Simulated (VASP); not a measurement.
Wanted: the native input for a VASP 6.6.1 run.

```yaml
Task: single point
Functional: PBE
Potentials_or_basis: VASP PAW PBE potentials, release 64 (Y_sv, Ge_d, S)
Cutoff: 410 eV
k_mesh: 1 × 1 × 1, shifted
Occupations: fermi-dirac, width 0.0758 eV
Spin: no spin polarisation
Dipole_correction: no
Mended: yes
Further_INCAR_settings: LREAL = Auto; ALGO = Normal; EDIFF = 1e-06; NBANDS = 132; ISYM = -1
```

The structure of Y4GeS3 lies in POSCAR:

```
Y4GeS3
1.0
    8.5505600000      0.0456240000     -0.3655510000
    0.0456240000      8.2896210000      0.2444080000
   -0.3655510000      0.2444080000      8.5078260000
Y Ge S
12 3 9
Direct
    0.4241021152      0.4086674658      0.5951088274
    0.8363747113      0.4156865521      0.8246631388
    0.2787208452      0.9142788245      0.5307997160
    0.8762346865      0.1466098243      0.5004696678
    0.0357707237      0.5271684722      0.4330674877
    0.4072985958      0.1170487410      0.1821368656
    0.1474264300      0.8055182430      0.8212164631
    0.6686327137      0.6289965482      0.2007393626
    0.6489158345      0.7545832169      0.5316601042
    1.0054912663      0.9169603485      0.1892151876
    0.3008151823      0.4732183784      0.0339497932
    0.6009965599     -0.0212149069      0.8452123946
    0.3348363498      0.7181212526      0.2735647371
    0.1438917961      0.2231660469      0.3657250657
    0.7312648335      0.4523441410      0.5050337259
    0.8866849277      0.1010840714      0.8429153119
    0.6089808393      0.3527732655      0.0736562956
    0.9550638368      0.8317888529      0.5198513334
    0.4370858873      0.7009886599      0.7559903020
    0.9408386550      0.6558462084      0.0422395158
    0.2949708378      0.1091000343      0.8779880975
    0.1425026153      0.4766213009      0.7542327399
    0.5195365013      0.0839647166      0.5279450284
    0.6801219654      0.9375440982      0.2036957487
```

One way to write it, as run:

INCAR

```
SYSTEM = Y4GeS3
PREC     = Accurate       ! precision mode
ENCUT    = 410            ! plane-wave cutoff, eV
EDIFF    = 1E-6           ! SCF threshold, eV
ISMEAR   = -1             ! smearing method
SIGMA    = 0.0758         ! smearing width, eV
LREAL    = Auto         
LASPH    = .TRUE.         ! aspherical terms in the spheres
NELM     = 120            ! most SCF steps
ALGO     = Normal         ! electronic algorithm
ISIF     = 2              ! what is computed and relaxed
LWAVE    = .FALSE.        ! write WAVECAR
LCHARG   = .FALSE.        ! write CHGCAR
GGA      = PE             ! functional
NBANDS   = 132            ! bands
ISYM     = -1           
GGA_COMPAT= .FALSE.
```

KPOINTS

```
explicit points
1
Reciprocal
  0.25000000   0.25000000   0.25000000 1
```

Potentials or basis: VASP PAW PBE potentials, release 64 (Y_sv, Ge_d, S).

Run with:

```bash
$ cat potpaw_PBE.64/Y_sv/POTCAR potpaw_PBE.64/Ge_d/POTCAR potpaw_PBE.64/S/POTCAR > POTCAR
$ mpirun -np 1 vasp_std > vasp.out
```

It gave:

The pressure is -0.2 GPa. The largest force is 1.998 eV/Å.

Caveat: the atoms stand as in a frame of molecular dynamics.

Run time: 5 min on 1 thread of AMD EPYC 7571 (shared host), peak memory 0.44 GiB.
